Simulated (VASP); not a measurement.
# LaCrAsO (P4/nmm) in VASP: single point with PBEsol

Aim: the single point of LaCrAsO with PBEsol.

All numbers are computed with VASP 6.6.1; they aren't measurements. Logs are shortened: lines on timing, memory, paths and dates and some standing lists are left out, and cuts for length are marked.

### Step 1. The cell of the first run

The structure is tetragonal, space group P4/nmm (No. 129). The conventional cell has a = 4.052 Å, b = 4.052 Å, c = 8.688 Å, α = 90.00°, β = 90.00°, γ = 90.00°. Within 3.1 Å of La (site symmetry 4mm) lie 4 O at 2.36 Å. Within 3.2 Å of Cr (site symmetry -4m2) lie 4 As at 2.42 Å and 4 Cr at 2.87 Å. Within 3.1 Å of O (site symmetry -4m2) lie 4 La at 2.36 Å and 4 O at 2.87 Å. As (site symmetry 4mm) has 4 Cr at 2.42 Å within 3.2 Å.

### Step 2. Single point, PBEsol, collinear spin, ferromagnetic start

Input file INCAR:

```
PREC = Accurate
ENCUT = 600
EDIFF = 1E-6
ISMEAR = 0
SIGMA = 0.1
LREAL = False
LASPH = True
NELM = 200
ALGO = Normal
ISIF = 2
LWAVE = False
LCHARG = False
ISPIN = 2
MAGMOM = 0 0 2.42 2.42 0 0 0 0
LORBIT = 11
LMAXMIX = 6
GGA = PS
NBANDS = 48
GGA_COMPAT = False
```

Input file KPOINTS:

```
regular mesh
0
Gamma
  6 6 2
```

Input file POSCAR:

```
LaCrAsO
1.0
    4.0522309081      0.0000000000      0.0000000000
    0.0000000000      4.0522309081      0.0000000000
    0.0000000000      0.0000000000      8.6877643975
La Cr O As
2 2 2 2
Direct
    0.5000000000      0.0000000000      0.1383176115
    0.0000000000      0.5000000000      0.8616823885
    0.0000000000      0.0000000000      0.5000000000
    0.5000000000      0.5000000000      0.5000000000
    0.0000000000      0.0000000000      0.0000000000
    0.5000000000      0.5000000000      0.0000000000
    0.5000000000      0.0000000000      0.6518688066
    0.0000000000      0.5000000000      0.3481311934
```

Potentials or basis: VASP PAW PBE potentials, release 64 (La, Cr_pv, O, As).

Command:

```console
$ cat potpaw_PBE.64/La/POTCAR potpaw_PBE.64/Cr_pv/POTCAR potpaw_PBE.64/O/POTCAR potpaw_PBE.64/As/POTCAR > POTCAR
$ mpirun -np 1 vasp_std > vasp.out
```

OUTCAR:

```text
PREC = Accurate
   ENCUT = 600
   EDIFF = 1E-6
   ISMEAR = 0
   LREAL = False
   LASPH = True
   NELM = 200
   ISIF = 2
   ISPIN = 2
   LORBIT = 11
   GGA = PS

 ion  position               nearest neighbor table
   1  0.500  0.000  0.138-   5 2.36   6 2.36   6 2.36   5 2.36
   2  0.000  0.500  0.862-   5 2.36   6 2.36   5 2.36   6 2.36
   3  0.000  0.000  0.500-   7 2.42   8 2.42   8 2.42   7 2.42   4 2.87   4 2.87   4 2.87   4 2.87

   4  0.500  0.500  0.500-   7 2.42   8 2.42   7 2.42   8 2.42   3 2.87   3 2.87   3 2.87   3 2.87

   5  0.000  0.000  0.000-   1 2.36   2 2.36   2 2.36   1 2.36
   6  0.500  0.500  0.000-   1 2.36   2 2.36   1 2.36   2 2.36
   7  0.500  0.000  0.652-   3 2.42   4 2.42   4 2.42   3 2.42
   8  0.000  0.500  0.348-   3 2.42   4 2.42   3 2.42   4 2.42

  LATTYP: Found a simple tetragonal cell.
 ALAT       =     4.0522309081
 C/A-ratio  =     2.1439460373

  Lattice vectors:

 A1 = (   4.0522309081,   0.0000000000,   0.0000000000)
 A2 = (   0.0000000000,   4.0522309081,   0.0000000000)
 A3 = (   0.0000000000,   0.0000000000,   8.6877643975)

Analysis of symmetry for initial positions (statically):
=====================================================================
 Subroutine PRICEL returns:
 Original cell was already a primitive cell.

 Routine SETGRP: Setting up the symmetry group for a
 simple tetragonal supercell.

 Subroutine GETGRP returns: Found 16 space group operations
 (whereof  8 operations were pure point group operations)
 out of a pool of 16 trial point group operations.

The static configuration has the point symmetry D_2d.
 The point group associated with its full space group is D_4h.

Analysis of symmetry for dynamics (positions and initial velocities):
=====================================================================
 Subroutine PRICEL returns:
 Original cell was already a primitive cell.

 Routine SETGRP: Setting up the symmetry group for a
 simple tetragonal supercell.

 Subroutine GETGRP returns: Found 16 space group operations
 (whereof  8 operations were pure point group operations)
 out of a pool of 16 trial point group operations.

The dynamic configuration has the point symmetry D_2d.
 The point group associated with its full space group is D_4h.

Analysis of structural, dynamic, and magnetic symmetry:
=====================================================================
 Subroutine PRICEL returns:
 Original cell was already a primitive cell.

 Routine SETGRP: Setting up the symmetry group for a
 simple tetragonal supercell.

 Subroutine GETGRP returns: Found 16 space group operations
 (whereof  8 operations were pure point group operations)
 out of a pool of 16 trial point group operations.

The overall configuration has the point symmetry D_2d.
 The point group associated with its full space group is D_4h.

 Subroutine INISYM returns: Found 16 space group operations
 (whereof  8 operations are pure point group operations),
 and found     1 'primitive' translations

----------------------------------------------------------------------------------------

                                     Primitive cell

  volume of cell :     142.6581

  direct lattice vectors                    reciprocal lattice vectors
     4.052230908  0.000000000  0.000000000     0.246777645  0.000000000  0.000000000
     0.000000000  4.052230908  0.000000000     0.000000000  0.246777645  0.000000000
     0.000000000  0.000000000  8.687764398     0.000000000  0.000000000  0.115104411

  length of vectors
     4.052230908  4.052230908  8.687764398     0.246777645  0.246777645  0.115104411

  position of ions in fractional coordinates (direct lattice)
     0.500000000  0.000000000  0.138317611
     0.000000000  0.500000000  0.861682389
     0.000000000  0.000000000  0.500000000
     0.500000000  0.500000000  0.500000000
     0.000000000  0.000000000  0.000000000
     0.500000000  0.500000000  0.000000000
     0.500000000  0.000000000  0.651868807
     0.000000000  0.500000000  0.348131193

[... 62 lines left out ...]
   dimension x,y,z NGX =    32 NGY =   32 NGZ =   70
   dimension x,y,z NGXF=    64 NGYF=   64 NGZF=  140
   ions per type =               2   2   2   2
   NGX,Y,Z   is equivalent  to a cutoff of  13.13, 13.13, 13.39 a.u.
   NGXF,Y,Z  is equivalent  to a cutoff of  26.26, 26.26, 26.79 a.u.
 SYSTEM =  unknown system
   PREC   = accura    normal or accurate (medium, high low for compatibility)
   ISTART =      0    job   : 0-new  1-cont  2-samecut
   ICHARG =      2    charge: 1-file 2-atom 10-const
   ISPIN  =      2    spin polarized calculation?
   LNONCOLLINEAR =      F non collinear calculations
   LSORBIT =      F    spin-orbit coupling
   LASPH  =      T    aspherical Exc in radial PAW
   ENCUT  =  600.0 eV  44.10 Ry    6.64 a.u.   8.09  8.09 17.35*2*pi/ulx,y,z
   NELM   =    200;   NELMIN=  2; NELMDL= -5     # of ELM steps
   EDIFF  = 0.1E-05   stopping-criterion for ELM
   LREAL  =      F    real-space projection
   EDIFFG = 0.1E-04   stopping-criterion for IOM
   NSW    =      0    number of steps for IOM
   IBRION =     -1    ionic relax: 0-MD 1-quasi-New 2-CG
   NFREE  =      0    steps in history (QN), initial steepest desc. (CG)
   ISIF   =      2    stress and relaxation
   ISYM   =      2    0-nonsym 1-usesym 2-fastsym
   POTIM  = 0.5000    time-step for ionic-motion
   TEBEG  =    0.0;   TEEND  =   0.0 temperature during run
   PSTRESS=    0.0 pullay stress
   NELECT =      68.0000    total number of electrons
   NUPDOWN=      -1.0000    fix difference up-down
   EMIN   =  10.00;   EMAX   =-10.00  energy-range for DOS
   EFERMI =   0.00;   METHOD = LEGACY
   ISMEAR =     0;   SIGMA  =   0.10  broadening in eV -4-tet -1-fermi 0-gaus
   EFERMI_NEDOS =   21; number of points for ismear=-14 and -15
   IALGO  =     38    algorithm
   IMIX   =      4    mixing-type and parameters
     AMIX     =   0.40;   BMIX     =  1.00
     AMIX_MAG =   1.60;   BMIX_MAG =  1.00
  volume/ion in A,a.u.               =      17.83       120.34
  Fermi-wavevector in a.u.,A,eV,Ry     =   1.278829  2.416636 22.251002  1.635403
  Thomas-Fermi vector in A             =   2.411349
   LORBIT       =     11    0 simple, 1 ext, 2 COOP (PROOUT), +10 PAW based schemes
   GGA     = PS    functional components
   LHFCALC =     F    Hartree Fock is set to
   AEXX    =    0.0000 exact exchange contribution
   IVDW    =     0    specifies the selected vdW correction
   LEPSILON=     F    determine dielectric tensor
   LRPA    =     F    only Hartree local field effects (RPA)
 spin polarized calculation
 Gauss-broadening in eV      SIGMA  =   0.10
  energy-cutoff  :      600.00
  volume of cell :      142.66
 maximum number of plane-waves:      4808
   NGX = 17   NGY = 17   NGZ = 35

 number of electron      67.9999993 magnetization       4.5163302

 Free energy of the ion-electron system (eV)
  ---------------------------------------------------
  ext. energy  EPLUGINS =         0.00000000
  ---------------------------------------------------
  free energy    TOTEN  =       -66.07911879 eV

  energy without entropy =      -66.06469974  energy(sigma->0) =      -66.07190927

 E-fermi :   7.8375     XC(G=0): -10.9478

 val. band max:        7.8128427876   @ k =   0.3333   0.1667   0.5000
 cond. band min:       7.8492599264   @ k =   0.0000   0.0000   0.0000
 fundamental gap:      0.0364171388
 Fermi energy:         7.8374792591

 spin component 1

 k-point     1 :       0.0000    0.0000    0.0000
  band No.  band energies     occupation
      1     -35.8235      1.00000
      2     -35.7871      1.00000
      3     -35.7348      1.00000
      4     -35.7348      1.00000
      5     -35.5947      1.00000
      6     -35.5947      1.00000
[... 969 lines left out ...]
     45      10.6959      0.00000
     46      10.6959      0.00000
 Fermi energy:         7.8374792591

 spin component 2

 k-point     1 :       0.0000    0.0000    0.0000
  band No.  band energies     occupation
      1     -33.6943      1.00000
      2     -33.6943      1.00000
      3     -33.5415      1.00000
      4     -33.5415      1.00000
      5     -33.4659      1.00000
      6     -33.4243      1.00000
[... 969 lines left out ...]
     45      10.7457      0.00000
     46      10.7457      0.00000
 [bands above 46 left out]

------------------------ aborting loop because EDIFF is reached ----------------------------------------

  FORCE on cell =-STRESS in cart. coord.  units (eV):
  Direction    XX          YY          ZZ          XY          YZ          ZX
  --------------------------------------------------------------------------------------
  -------------------------------------------------------------------------------------
  Total        0.0234098      0.0234098     -0.1159273      0.0000000      0.0000000      0.0000000
  in kB        0.2629127      0.2629127     -1.3019671      0.0000000      0.0000000      0.0000000
  external PRESSURE =      -0.2587139 kB  Pullay stress =       0.0000000 kB

 VOLUME and BASIS-vectors are now :
 -----------------------------------------------------------------------------
  energy-cutoff  :      600.00
  volume of cell :      142.66
      direct lattice vectors                 reciprocal lattice vectors
     4.052230908  0.000000000  0.000000000     0.246777645  0.000000000  0.000000000
     0.000000000  4.052230908  0.000000000     0.000000000  0.246777645  0.000000000
     0.000000000  0.000000000  8.687764398     0.000000000  0.000000000  0.115104411

 POSITION                                       TOTAL-FORCE (eV/Angst)
 -----------------------------------------------------------------------------------
      2.02612      0.00000      1.20167         0.000000      0.000000      0.028510
      0.00000      2.02612      7.48609        -0.000000      0.000000     -0.028510
      0.00000      0.00000      4.34388        -0.000000     -0.000000      0.000000
      2.02612      2.02612      4.34388        -0.000000      0.000000      0.000000
      0.00000      0.00000      0.00000        -0.000000     -0.000000      0.000000
      2.02612      2.02612      0.00000         0.000000      0.000000      0.000000
      2.02612      0.00000      5.66328        -0.000000     -0.000000      0.053430
      0.00000      2.02612      3.02448         0.000000      0.000000     -0.053430
 -----------------------------------------------------------------------------------
    total drift:                                0.000000      0.000000      0.000000

  FREE ENERGIE OF THE ION-ELECTRON SYSTEM (eV)
  ---------------------------------------------------
  free  energy   TOTEN  =       -66.0791187915 eV

  energy  without entropy=      -66.0646997409  energy(sigma->0) =      -66.07190927

 total charge

# of ion       s       p       d       f       tot
--------------------------------------------------
    1        2.037   5.664   0.690   0.239   8.631
    2        2.037   5.664   0.690   0.239   8.631
    3        0.298   6.279   4.252   0.000  10.829
    4        0.298   6.279   4.252   0.000  10.829
    5        1.563   3.454   0.000   0.000   5.017
    6        1.563   3.454   0.000   0.000   5.017
    7        1.207   1.633   0.058   0.000   2.898
    8        1.207   1.633   0.058   0.000   2.898
--------------------------------------------------
tot         10.211  34.060  10.000   0.478  54.749

 magnetization (x)

# of ion       s       p       d       f       tot
--------------------------------------------------
    1       -0.001  -0.002  -0.002   0.006   0.001
    2       -0.001  -0.002  -0.002   0.006   0.001
    3        0.018   0.021   2.142   0.000   2.182
    4        0.018   0.021   2.142   0.000   2.182
    5        0.000   0.003   0.000   0.000   0.003
    6        0.000   0.003   0.000   0.000   0.003
    7       -0.004  -0.085   0.017   0.000  -0.073
    8       -0.004  -0.085   0.017   0.000  -0.073
--------------------------------------------------
tot          0.026  -0.126   4.315   0.012   4.227
```

Wall time 12 min (1 thread of Intel Xeon 8259CL, shared host); peak memory 0.51 GiB.

Results:

* Free energy: -66.0791 eV
* Pressure: 0.0 GPa
* Largest force: 0.053 eV/Å
* Net moment: 4.52 μB per cell
* Site moments: La +0.00; Cr +2.18; O +0.00; As -0.07 μB
* Valence electrons inside the program's atomic spheres: La 8.63; Cr 10.83; O 5.02; As 2.90

Forces in eV/Å, atoms in the order of the input:
```
La   0.000  0.000  0.029
La   0.000  0.000 -0.029
Cr   0.000  0.000  0.000
Cr   0.000  0.000  0.000
O    0.000  0.000  0.000
O    0.000  0.000  0.000
As   0.000  0.000  0.053
As   0.000  0.000 -0.053
```

Caveat: the k points lie up to 0.36 Å⁻¹ apart; the PAW data sets were made with another functional, which shifts forces and pressure a little; spin-orbit coupling is left out, which moves the levels of the heavy elements; the run started ferromagnetic, and an antiferromagnetic order may lie lower in energy. With open d or f shells a metallic result of PBEsol can be an artefact of self-interaction; +U or a hybrid may open a gap.
